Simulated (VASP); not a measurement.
Method: HSE06 screened hybrid, VASP's PBE PAW potentials (set 64) (plane waves; VASP 6.6.1).

VASP input:

KPOINTS:
```
Automatic mesh
0
Gamma
1 1 1
0 0 0
```

POSCAR:
```
Ga36N35O
1
    4.8683178927    -8.4321738171     0.0000000000
    4.8683178927     8.4321738171     0.0000000000
    0.0000000000     0.0000000000    10.5562839806
Ga N O
36 35 1
Direct
  0.2208541830   0.1124093676   0.2496583650
  0.1090296747   0.2229720806   0.0018692284
  0.2204576503   0.1128566714   0.7485661392
  0.1081448122   0.2236308605   0.5004278706
  0.2226260806   0.4451287973   0.2544343786
  0.1102120136   0.5566728426   0.0026066487
  0.2190461437   0.4454972302   0.7538803084
  0.1165853044   0.5583017164   0.5032792127
  0.2216636924   0.7781354493   0.2510590316
  0.1099689969   0.8907323984   0.9998480567
  0.2207628047   0.7795348457   0.7517268492
  0.1115517194   0.8907431018   0.4995574481
  0.5530357342   0.1127666546   0.2561727959
  0.4422145308   0.2206658457   0.9967403502
  0.5542317345   0.1122240549   0.7490268315
  0.4458481164   0.2350540160   0.4989155519
  0.5613144115   0.4424057854   0.2332164496
  0.4440671584   0.5561579365   0.0009684130
  0.5520646111   0.4473170720   0.7494491602
  0.4475505514   0.5353440225   0.5061129802
  0.5535255167   0.7757804098   0.2557390252
  0.4437210113   0.8903338656   0.0036137886
  0.5529357805   0.7798428432   0.7533750060
  0.4423667319   0.8846540638   0.5023157885
  0.8860991325   0.1118585211   0.2514077323
  0.7756023490   0.2240945484   0.0020230492
  0.8866298295   0.1120479446   0.7509618895
  0.7745449162   0.2224652776   0.4989512836
  0.8878857349   0.4461835928   0.2539467402
  0.7807981706   0.5589159810   0.9952552706
  0.8873808972   0.4446662907   0.7490371461
  0.7835905397   0.5553593681   0.4982465391
  0.8887767167   0.7794619846   0.2490571156
  0.7764809591   0.8903476103   0.0018506130
  0.8872390313   0.7796188010   0.7479077837
  0.7716763175   0.8854222446   0.5008882251
  0.2205353412   0.1128957036   0.4381410123
  0.1089012564   0.2229895914   0.1898478049
  0.2197387148   0.1122709471   0.9366547915
  0.1085281354   0.2235427652   0.6891647642
  0.2199593263   0.4449074846   0.4414095446
  0.1114886479   0.5555941443   0.1901525649
  0.2208529253   0.4449398400   0.9421294955
  0.1101462100   0.5578225732   0.6915032123
  0.2210091152   0.7788018564   0.4392305200
  0.1108272088   0.8903051732   0.1883228925
  0.2212284026   0.7792304205   0.9402133760
  0.1097943492   0.8902476996   0.6876324497
  0.5492422780   0.1047042295   0.4440640374
  0.4395714501   0.2172936438   0.1828626417
  0.5544962215   0.1109125641   0.9374978468
  0.4438294330   0.2239401779   0.6891635772
  0.4455432521   0.5539473447   0.1905317766
  0.5559468453   0.4453134247   0.9390339209
  0.4393108536   0.5598126534   0.6995163371
  0.5494693914   0.7698793286   0.4432315645
  0.4447117449   0.8891938634   0.1916596816
  0.5545743116   0.7791869963   0.9420097039
  0.4420574974   0.8897316878   0.6908383047
  0.8847688893   0.1084480684   0.4393571018
  0.7750305333   0.2238850745   0.1906123406
  0.8867340339   0.1125739592   0.9398684122
  0.7762681583   0.2230468470   0.6878470391
  0.8998766434   0.4467021058   0.4417414283
  0.7856764082   0.5618632088   0.1804836876
  0.8892986808   0.4450100417   0.9368757182
  0.7755860934   0.5557662774   0.6867970502
  0.8872226752   0.7776220794   0.4381030060
  0.7756898187   0.8892384778   0.1900559499
  0.8885295880   0.7811969856   0.9357161135
  0.7749992514   0.8898393914   0.6891652158
  0.6184127550   0.3955832732   0.3924760499
```

### INCAR
```
SYSTEM  =  Ga36N35O
PREC  =  Normal; ENCUT  =  400; LREAL  =  Auto
LASPH  =  .True.; ISYM  =  0; NELECT  =  292.0
EDIFF  =  1E-5; NELM  =  50; NELMIN  =  4
ALGO  =  Normal; LMAXMIX  =  4
ISMEAR  =  0; SIGMA  =  0.05
GGA  =  PE; LHFCALC  =  .True.; AEXX  =  0.25
HFSCREEN  =  0.2; PRECFOCK  =  Fast
ISIF  =  0
LWAVE  =  .False.; LCHARG  =  .False.
```

POTCAR, in this order: Ga N O (PBE.64 set). Program: vasp_gam. Read from the step before: WAVECAR.

Output of the run:

### OSZICAR
```
       N       E                     dE             d eps       ncg     rms          rms(c)
DAV:   1    -0.510400527168E+03   -0.51040E+03   -0.22513E+01   375   0.125E+01    0.942E+00
DAV:   2    -0.510564871428E+03   -0.16434E+00   -0.77246E-01   417   0.151E+00    0.648E+00
DAV:   3    -0.510514004743E+03    0.50867E-01   -0.28222E-02   471   0.496E-01    0.377E+00
DAV:   4    -0.510493942497E+03    0.20062E-01   -0.21237E-02   417   0.289E-01    0.213E+00
DAV:   5    -0.510487541723E+03    0.64008E-02   -0.41240E-03   417   0.136E-01    0.118E+00
DAV:   6    -0.510485331126E+03    0.22106E-02   -0.16989E-03   408   0.956E-02    0.651E-01
DAV:   7    -0.510484572439E+03    0.75869E-03   -0.31109E-04   417   0.477E-02    0.363E-01
DAV:   8    -0.510484323532E+03    0.24891E-03   -0.17880E-04   408   0.350E-02    0.200E-01
DAV:   9    -0.510484249695E+03    0.73837E-04   -0.47452E-05   360   0.163E-02    0.110E-01
DAV:  10    -0.510484227337E+03    0.22358E-04   -0.15489E-05   228   0.103E-02    0.600E-02
DAV:  11    -0.510484223144E+03    0.41936E-05   -0.87175E-06   243   0.613E-03
   1 F= -.51048422E+03 E0= -.51048422E+03  d E =-.243864E-14
```

OUTCAR:
```
------------------------ aborting loop because EDIFF is reached ----------------------------------------
  volume of cell :      866.68
      direct lattice vectors                 reciprocal lattice vectors
     4.868317893 -8.432173817  0.000000000     0.102704879 -0.059296690  0.000000000
     4.868317893  8.432173817  0.000000000     0.102704879  0.059296690  0.000000000
     0.000000000  0.000000000 10.556283981     0.000000000  0.000000000  0.094730305
  FREE ENERGIE OF THE ION-ELECTRON SYSTEM (eV)
  ---------------------------------------------------
  free  energy   TOTEN  =      -510.4842231436 eV

  energy  without entropy=     -510.4842231436  energy(sigma->0) =     -510.48422314

  exchange ACFDT corr.  =         0.00000000  see jH, gK, PRB 81, 115126
```
(Selected blocks of OUTCAR.)

This is a single-point run: the atoms were held fixed and not relaxed with HSE06.  The cell is charged, with a uniform compensating background. The supercell is sampled at Γ alone, which is coarse: total energies, pressure and levels can be off, energies of defects by several tenths of an eV.

The cell is a supercell with a defect, built from GaN (wurtzite): O_N, charge -3. The cell's shape comes from a PBE relaxation. The run is not spin-polarised, so no state with unpaired spins was tried.
